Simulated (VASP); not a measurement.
All values below come from PBE GGA, VASP's PBE PAW potentials (set 64) (plane waves; VASP).

A VASP calculation is set up with these files.

### INCAR
```
ALGO=Damped
EDIFF=1E-6
ENCUT=400
GGA=PE
ISIF=2
ISMEAR=0
LASPH=.TRUE.
LCHARG=.FALSE.
LMAXMIX=6
LREAL=.FALSE.
LWAVE=.FALSE.
NELM=100
PREC=Accurate
SIGMA=0.05
SYSTEM=HgSe
```

File POSCAR:
```
HgSe
1
    0.0000000000     3.0400000000     3.0400000000
    3.0400000000     0.0000000000     3.0400000000
    3.0400000000     3.0400000000     0.0000000000
Hg Se
1 1
Direct
  0.0000000000   0.0000000000   0.0000000000
  0.2500000000   0.2500000000   0.2500000000
```

**KPOINTS**
```
Automatic mesh
0
G
  7 7 7
```

POTCAR, in this order: Hg Se (PBE.64 set). Program: vasp_std.

Output of the run:

**OSZICAR**
```
       N       E                     dE             d eps       ncg     rms           ort
DAV:   1     0.167422431499E+03    0.16742E+03   -0.68081E+03   260   0.102E+03
DAV:   2     0.226501671399E+02   -0.14477E+03   -0.13309E+03   260   0.328E+02
DAV:   3    -0.978727669752E+00   -0.23629E+02   -0.23074E+02   260   0.131E+02
DAV:   4    -0.385247399889E+01   -0.28737E+01   -0.28308E+01   260   0.478E+01
DAV:   5    -0.422957329511E+01   -0.37710E+00   -0.37278E+00   260   0.151E+01
SDA:   6    -0.355033409968E+01    0.67924E+00   -0.74302E+00   260   0.186E+01   0.000E+00
DMP:   7    -0.392273271513E+01   -0.37240E+00   -0.73335E-01   260   0.179E+00   0.101E-01
DMP:   8    -0.394553209307E+01   -0.22799E-01   -0.89205E-01   260   0.250E+00  -0.717E-01
DMP:   9    -0.399600132256E+01   -0.50469E-01   -0.14992E-01   260   0.272E-01   0.270E-01
DMP:  10    -0.399923959613E+01   -0.32383E-02   -0.97178E-02   260   0.328E-01  -0.224E-01
DMP:  11    -0.400563655099E+01   -0.63970E-02   -0.40154E-02   260   0.724E-02   0.732E-02
DMP:  12    -0.400714167221E+01   -0.15051E-02   -0.69402E-03   260   0.274E-02  -0.264E-02
DMP:  13    -0.400757239723E+01   -0.43073E-03   -0.76807E-03   260   0.177E-02   0.402E-03
DMP:  14    -0.400796658067E+01   -0.39418E-03   -0.78149E-04   260   0.169E-03   0.688E-04
DMP:  15    -0.400797404863E+01   -0.74680E-05   -0.83745E-04   260   0.267E-03  -0.152E-03
DMP:  16    -0.400803149616E+01   -0.57448E-04   -0.33692E-04   260   0.571E-04   0.712E-04
DMP:  17    -0.400804602728E+01   -0.14531E-04   -0.43462E-05   260   0.177E-04  -0.180E-04
DMP:  18    -0.400804856019E+01   -0.25329E-05   -0.61297E-05   260   0.150E-04   0.863E-06
DMP:  19    -0.400805180593E+01   -0.32457E-05   -0.10661E-05   260   0.170E-05   0.253E-05
DMP:  20    -0.400805190151E+01   -0.95578E-07   -0.48878E-06   260   0.169E-05  -0.122E-05
   1 F= -.40080519E+01 E0= -.40079395E+01  d E =-.224872E-03
```

File OUTCAR:
```
------------------------ aborting loop because EDIFF is reached ----------------------------------------
  FORCE on cell =-STRESS in cart. coord.  units (eV):
  Direction    XX          YY          ZZ          XY          YZ          ZX
  --------------------------------------------------------------------------------------
  Total        1.7255419      1.7255419      1.7255419      0.0000000      0.0000000      0.0000000
  in kB       49.2022928     49.2022928     49.2022928      0.0000000      0.0000000      0.0000000
  external PRESSURE =      49.2022928 kB  Pullay stress =       0.0000000 kB
  volume of cell :       56.19
      direct lattice vectors                 reciprocal lattice vectors
     0.000000000  3.040000000  3.040000000    -0.164473684  0.164473684  0.164473684
     3.040000000  0.000000000  3.040000000     0.164473684 -0.164473684  0.164473684
     3.040000000  3.040000000  0.000000000     0.164473684  0.164473684 -0.164473684
  FREE ENERGIE OF THE ION-ELECTRON SYSTEM (eV)
  ---------------------------------------------------
  free  energy   TOTEN  =        -4.0080519015 eV

  energy  without entropy=       -4.0078270297  energy(sigma->0) =       -4.00793947
```
(Selected blocks of OUTCAR.)

The compound is HgSe in the zinc blende structure. The cell was not relaxed at this level. The run is one of a series of settings (ALGO = Damped against the base run), some of them coarse on purpose.
